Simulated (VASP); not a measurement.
The level is PBE GGA, VASP's PBE PAW potentials (set 64) (plane waves; VASP).

VASP ran on this input.

**POSCAR**
```
Au
1
    0.0000000000     2.0808000000     2.0808000000
    2.0808000000     0.0000000000     2.0808000000
    2.0808000000     2.0808000000     0.0000000000
Au
1
Direct
  0.0000000000   0.0000000000   0.0000000000
```

### KPOINTS
```
Automatic mesh
0
gamma
  14 14 14
```

**INCAR**
```
SYSTEM  =  Au
PREC  =  Accurate; ENCUT  =  400; LREAL  =  .False.
LASPH  =  .True.
EDIFF  =  1E-6; NELM  =  100; ALGO  =  Normal
IMIX  =  1; AMIX  =  1.0; BMIX  =  1.0
LMAXMIX  =  6
ISMEAR  =  1; SIGMA  =  0.1
GGA  =  PE
ISIF  =  2
LWAVE  =  .False.; LCHARG  =  .False.
```

POTCAR, in this order: Au (PBE.64 set). Program: vasp_std.

The run wrote:

### OUTCAR
```
 ion  position               nearest neighbor table
   1  0.000  0.000  0.000-
  LATTYP: Found a face centered cubic cell.
 ALAT       =     4.1616000000
 Subroutine PRICEL returns:
 Original cell was already a primitive cell.
 Subroutine GETGRP returns: Found 48 space group operations
The static configuration has the point symmetry O_h .
The dynamic configuration has the point symmetry O_h .
 Subroutine INISYM returns: Found 48 space group operations
 Subroutine IBZKPT returns following result:
 Found    104 irreducible k-points:

 Following reciprocal coordinates:
            Coordinates               Weight
  0.000000  0.000000  0.000000      1.000000
  0.071429  0.000000  0.000000      8.000000
  0.142857  0.000000  0.000000      8.000000
  0.214286  0.000000  0.000000      8.000000
  0.285714  0.000000  0.000000      8.000000
  0.357143  0.000000  0.000000      8.000000
  0.428571  0.000000  0.000000      8.000000
  0.500000  0.000000  0.000000      4.000000
  0.071429  0.071429  0.000000      6.000000
  0.142857  0.071429  0.000000     24.000000
  0.214286  0.071429  0.000000     24.000000
  0.285714  0.071429  0.000000     24.000000
  0.357143  0.071429  0.000000     24.000000
  0.428571  0.071429  0.000000     24.000000
  0.500000  0.071429  0.000000     24.000000
 -0.428571  0.071429  0.000000     24.000000
 -0.357143  0.071429  0.000000     24.000000
 -0.285714  0.071429  0.000000     24.000000
 -0.214286  0.071429  0.000000     24.000000
 -0.142857  0.071429  0.000000     24.000000
 -0.071429  0.071429  0.000000     12.000000
  0.142857  0.142857  0.000000      6.000000
  0.214286  0.142857  0.000000     24.000000
  0.285714  0.142857  0.000000     24.000000
  0.357143  0.142857  0.000000     24.000000
...
```

**OSZICAR**
```
...
DAV:  12    -0.358533822998E+01   -0.29232E-01   -0.73094E+00  1917   0.262E+01    0.606E+00
DAV:  13    -0.359570091515E+01   -0.10363E-01   -0.75321E+00  1916   0.265E+01    0.615E+00
DAV:  14    -0.362874200975E+01   -0.33041E-01   -0.81750E+00  1915   0.277E+01    0.641E+00
DAV:  15    -0.363869091797E+01   -0.99489E-02   -0.83977E+00  1915   0.280E+01    0.650E+00
DAV:  16    -0.367594301148E+01   -0.37252E-01   -0.91165E+00  1915   0.292E+01    0.677E+00
DAV:  17    -0.368552515449E+01   -0.95821E-02   -0.93377E+00  1915   0.295E+01    0.686E+00
DAV:  18    -0.372743073252E+01   -0.41906E-01   -0.10144E+01  1915   0.308E+01    0.714E+00
DAV:  19    -0.373643028302E+01   -0.89996E-02   -0.10360E+01  1915   0.311E+01    0.724E+00
DAV:  20    -0.378347392132E+01   -0.47044E-01   -0.11262E+01  1915   0.325E+01    0.753E+00
DAV:  21    -0.379125114086E+01   -0.77772E-02   -0.11466E+01  1915   0.327E+01    0.762E+00
DAV:  22    -0.384390461210E+01   -0.52653E-01   -0.12468E+01  1915   0.342E+01    0.793E+00
DAV:  23    -0.384950533694E+01   -0.56007E-02   -0.12649E+01  1914   0.344E+01    0.801E+00
DAV:  24    -0.390817584276E+01   -0.58671E-01   -0.13751E+01  1914   0.359E+01    0.833E+00
DAV:  25    -0.391069106523E+01   -0.25152E-02   -0.13897E+01  1914   0.360E+01    0.841E+00
DAV:  26    -0.397573459443E+01   -0.65044E-01   -0.15100E+01  1906   0.376E+01    0.873E+00
DAV:  27    -0.397445110132E+01    0.12835E-02   -0.15202E+01  1906   0.377E+01    0.880E+00
DAV:  28    -0.404616717739E+01   -0.71716E-01   -0.16507E+01  1906   0.393E+01    0.913E+00
DAV:  29    -0.404065148770E+01    0.55157E-02   -0.16557E+01  1906   0.393E+01    0.920E+00
DAV:  30    -0.411936573345E+01   -0.78714E-01   -0.17970E+01  1906   0.410E+01    0.953E+00
DAV:  31    -0.410925921801E+01    0.10107E-01   -0.17962E+01  1906   0.410E+01    0.959E+00
DAV:  32    -0.419521659022E+01   -0.85957E-01   -0.19488E+01  1906   0.427E+01    0.993E+00
DAV:  33    -0.418016296371E+01    0.15054E-01   -0.19414E+01  1906   0.426E+01    0.999E+00
DAV:  34    -0.427366455819E+01   -0.93502E-01   -0.21057E+01  1906   0.444E+01    0.103E+01
DAV:  35    -0.425328977016E+01    0.20375E-01   -0.20911E+01  1906   0.442E+01    0.104E+01
DAV:  36    -0.435511698342E+01   -0.10183E+00   -0.22683E+01  1906   0.461E+01    0.107E+01
DAV:  37    -0.432897982729E+01    0.26137E-01   -0.22460E+01  1906   0.458E+01    0.108E+01
DAV:  38    -0.444061025812E+01   -0.11163E+00   -0.24380E+01  1906   0.478E+01    0.111E+01
DAV:  39    -0.440813251806E+01    0.32478E-01   -0.24080E+01  1906   0.474E+01    0.112E+01
DAV:  40    -0.453086426306E+01   -0.12273E+00   -0.26166E+01  1906   0.495E+01    0.116E+01
DAV:  41    -0.449131494519E+01    0.39549E-01   -0.25784E+01  1906   0.490E+01    0.116E+01
DAV:  42    -0.462514930488E+01   -0.13383E+00   -0.28037E+01  1906   0.512E+01    0.120E+01
DAV:  43    -0.457773100086E+01    0.47418E-01   -0.27557E+01  1906   0.507E+01    0.120E+01
DAV:  44    -0.472177430764E+01   -0.14404E+00   -0.29965E+01  1906   0.530E+01    0.124E+01
DAV:  45    -0.466572141106E+01    0.56053E-01   -0.29364E+01  1906   0.523E+01    0.124E+01
DAV:  46    -0.481948941701E+01   -0.15377E+00   -0.31920E+01  1906   0.547E+01    0.128E+01
DAV:  47    -0.475409713668E+01    0.65392E-01   -0.31200E+01  1906   0.539E+01    0.128E+01
DAV:  48    -0.491762624723E+01   -0.16353E+00   -0.33884E+01  1906   0.563E+01    0.132E+01
DAV:  49    -0.484214646808E+01    0.75480E-01   -0.33014E+01  1905   0.554E+01    0.132E+01
DAV:  50    -0.501551173145E+01   -0.17337E+00   -0.35842E+01  1905   0.579E+01    0.136E+01
DAV:  51    -0.492946176537E+01    0.86050E-01   -0.34815E+01  1905   0.569E+01    0.136E+01
DAV:  52    -0.511256191031E+01   -0.18310E+00   -0.37783E+01  1905   0.595E+01    0.140E+01
DAV:  53    -0.501522602278E+01    0.97336E-01   -0.36589E+01  1905   0.583E+01    0.140E+01
DAV:  54    -0.520795804064E+01   -0.19273E+00   -0.39692E+01  1905   0.610E+01    0.143E+01
DAV:  55    -0.509882891805E+01    0.10913E+00   -0.38313E+01  1905   0.597E+01    0.143E+01
DAV:  56    -0.530062274343E+01   -0.20179E+00   -0.41546E+01  1905   0.624E+01    0.147E+01
DAV:  57    -0.517947250538E+01    0.12115E+00   -0.39986E+01  1905   0.609E+01    0.147E+01
DAV:  58    -0.539032467574E+01   -0.21085E+00   -0.43340E+01  1905   0.637E+01    0.150E+01
DAV:  59    -0.525696533177E+01    0.13336E+00   -0.41597E+01  1905   0.621E+01    0.150E+01
DAV:  60    -0.547652319927E+01   -0.21956E+00   -0.45064E+01  1905   0.650E+01    0.153E+01
DAV:  61    -0.533092069713E+01    0.14560E+00   -0.43136E+01  1905   0.633E+01    0.153E+01
DAV:  62    -0.555878158420E+01   -0.22786E+00   -0.46708E+01  1905   0.662E+01    0.156E+01
DAV:  63    -0.540104145509E+01    0.15774E+00   -0.44598E+01  1905   0.643E+01    0.156E+01
DAV:  64    -0.563676346486E+01   -0.23572E+00   -0.48267E+01  1905   0.673E+01    0.159E+01
DAV:  65    -0.546712041462E+01    0.16964E+00   -0.45978E+01  1905   0.653E+01    0.159E+01
DAV:  66    -0.571023575520E+01   -0.24312E+00   -0.49736E+01  1905   0.683E+01    0.161E+01
DAV:  67    -0.552901494650E+01    0.18122E+00   -0.47269E+01  1905   0.662E+01    0.161E+01
DAV:  68    -0.577873202422E+01   -0.24972E+00   -0.51105E+01  1905   0.692E+01    0.163E+01
DAV:  69    -0.558646746673E+01    0.19226E+00   -0.48472E+01  1905   0.670E+01    0.163E+01
DAV:  70    -0.584257357733E+01   -0.25611E+00   -0.52381E+01  1905   0.701E+01    0.166E+01
DAV:  71    -0.639097622282E+01   -0.54840E+00   -0.56902E+01  1905   0.678E+01    0.165E+01
DAV:  72    -0.589900911351E+01    0.49197E+00   -0.71130E+01  1889   0.721E+01    0.167E+01
DAV:  73    -0.568592504030E+01    0.21308E+00   -0.50544E+01  1889   0.685E+01    0.168E+01
DAV:  74    -0.595099618242E+01   -0.26507E+00   -0.54562E+01  1889   0.715E+01    0.169E+01
DAV:  75    -0.572984985448E+01    0.22115E+00   -0.51480E+01  1889   0.691E+01    0.169E+01
DAV:  76    -0.600174604941E+01   -0.27190E+00   -0.55563E+01  1889   0.722E+01    0.171E+01
DAV:  77    -0.577157743604E+01    0.23017E+00   -0.52356E+01  1889   0.696E+01    0.171E+01
DAV:  78    -0.604802805259E+01   -0.27645E+00   -0.56488E+01  1889   0.728E+01    0.172E+01
DAV:  79    -0.580969849207E+01    0.23833E+00   -0.53157E+01  1889   0.702E+01    0.172E+01
DAV:  80    -0.609034279320E+01   -0.28064E+00   -0.57334E+01  1889   0.733E+01    0.174E+01
DAV:  81    -0.584446204119E+01    0.24588E+00   -0.53887E+01  1889   0.706E+01    0.174E+01
DAV:  82    -0.612892674063E+01   -0.28446E+00   -0.58105E+01  1889   0.738E+01    0.175E+01
DAV:  83    -0.587608760317E+01    0.25284E+00   -0.54553E+01  1889   0.711E+01    0.175E+01
DAV:  84    -0.616402332404E+01   -0.28794E+00   -0.58806E+01  1889   0.743E+01    0.176E+01
DAV:  85    -0.590479525323E+01    0.25923E+00   -0.55157E+01  1889   0.714E+01    0.176E+01
DAV:  86    -0.619587798745E+01   -0.29108E+00   -0.59443E+01  1889   0.747E+01    0.177E+01
DAV:  87    -0.593080294019E+01    0.26508E+00   -0.55704E+01  1889   0.718E+01    0.177E+01
DAV:  88    -0.622473382105E+01   -0.29393E+00   -0.60019E+01  1889   0.750E+01    0.178E+01
DAV:  89    -0.595432344401E+01    0.27041E+00   -0.56200E+01  1889   0.721E+01    0.178E+01
DAV:  90    -0.625082818576E+01   -0.29650E+00   -0.60541E+01  1889   0.753E+01    0.179E+01
DAV:  91    -0.597556234242E+01    0.27527E+00   -0.56647E+01  1889   0.724E+01    0.179E+01
DAV:  92    -0.627439080098E+01   -0.29883E+00   -0.61011E+01  1889   0.756E+01    0.179E+01
DAV:  93    -0.599471758229E+01    0.27967E+00   -0.57050E+01  1889   0.726E+01    0.179E+01
DAV:  94    -0.629564447026E+01   -0.30093E+00   -0.61435E+01  1889   0.759E+01    0.180E+01
DAV:  95    -0.601198331413E+01    0.28366E+00   -0.57414E+01  1889   0.729E+01    0.180E+01
DAV:  96    -0.631481817940E+01   -0.30283E+00   -0.61818E+01  1889   0.761E+01    0.181E+01
DAV:  97    -0.602753526339E+01    0.28728E+00   -0.57741E+01  1889   0.731E+01    0.181E+01
DAV:  98    -0.633215305857E+01   -0.30462E+00   -0.62161E+01  1889   0.764E+01    0.181E+01
DAV:  99    -0.116399305578E+03   -0.11007E+03   -0.11614E+03  1905   0.732E+01    0.172E+01
DAV: 100    -0.700602285557E+01    0.10939E+03   -0.12519E+02  1889   0.805E+01
   1 F= -.70060229E+01 E0= -.70058104E+01  d E =-.637244E-03
```

**OUTCAR**
```
------------------------ aborting loop EDIFF was not reached (unconverged)  ----------------------------
  FORCE on cell =-STRESS in cart. coord.  units (eV):
  Direction    XX          YY          ZZ          XY          YZ          ZX
  --------------------------------------------------------------------------------------
  Total       46.7521615     46.7521615     46.7521615      0.0000000     -0.0000000      0.0000000
  in kB     4157.1075796   4157.1075796   4157.1075796      0.0000000     -0.0000000      0.0000000
  external PRESSURE =    4157.1075796 kB  Pullay stress =       0.0000000 kB
  volume of cell :       18.02
      direct lattice vectors                 reciprocal lattice vectors
     0.000000000  2.080800000  2.080800000    -0.240292195  0.240292195  0.240292195
     2.080800000  0.000000000  2.080800000     0.240292195 -0.240292195  0.240292195
     2.080800000  2.080800000  0.000000000     0.240292195  0.240292195 -0.240292195
 POSITION                                       TOTAL-FORCE (eV/Angst)
 -----------------------------------------------------------------------------------
      0.00000      0.00000      0.00000         0.000000      0.000000     -0.000000
 -----------------------------------------------------------------------------------
    total drift:                                0.000000     -0.000000     -0.000000
  FREE ENERGIE OF THE ION-ELECTRON SYSTEM (eV)
  ---------------------------------------------------
  free  energy   TOTEN  =        -7.0060228556 eV

  energy  without entropy=       -7.0053856112  energy(sigma->0) =       -7.00581044
```
(Selected blocks of OUTCAR.)

### stdout
```
...
  7.603547364409768E-002
 WARNING: Sub-Space-Matrix is not hermitian in DAV           17
   4.05070922568834
 WARNING: Sub-Space-Matrix is not hermitian in DAV           18
  4.737613736055804E-002
 WARNING: Sub-Space-Matrix is not hermitian in DAV           19
  2.882246581718711E-003
 WARNING: Sub-Space-Matrix is not hermitian in DAV           20
 -9.028165726894048E-003
 WARNING: Sub-Space-Matrix is not hermitian in DAV           21
 -1.108972753955007E-002
 WARNING: Sub-Space-Matrix is not hermitian in DAV           24
  2.892929017612858E-002
 WARNING: Sub-Space-Matrix is not hermitian in DAV            1
  5.416416717309991E-004
 WARNING: Sub-Space-Matrix is not hermitian in DAV            2
  9.452354235105083E-002
 WARNING: Sub-Space-Matrix is not hermitian in DAV            3
  0.727406105467834
DAV: 100    -0.700602285557E+01    0.10939E+03   -0.12519E+02  1889   0.805E+01

 -----------------------------------------------------------------------------
|                                                                             |
|           W    W    AA    RRRRR   N    N  II  N    N   GGGG   !!!           |
|           W    W   A  A   R    R  NN   N  II  NN   N  G    G  !!!           |
|           W    W  A    A  R    R  N N  N  II  N N  N  G       !!!           |
|           W WW W  AAAAAA  RRRRR   N  N N  II  N  N N  G  GGG   !            |
|           WW  WW  A    A  R   R   N   NN  II  N   NN  G    G                |
|           W    W  A    A  R    R  N    N  II  N    N   GGGG   !!!           |
|                                                                             |
|     The electronic self-consistency was not achieved in the given           |
|     number of steps (NELM). The forces and other quantities evaluated       |
|     might not be reliable so examine the results carefully. If you find     |
|     spurious results, we suggest increasing NELM, if you were close to      |
|     convergence or switching to a different ALGO or adjusting the           |
|     density mixing parameters otherwise.                                    |
|                                                                             |
 -----------------------------------------------------------------------------

   1 F= -.70060229E+01 E0= -.70058104E+01  d E =-.637244E-03
```

Convergence was not reached, so the last energy and pressure are not PBE values for gold.

The compound is Au in the fcc structure. The cell was not relaxed at this level. The run is one of a series of settings (AMIX = 1.0, BMIX = 1.0, IMIX = 1 against the base run), some of them coarse on purpose.
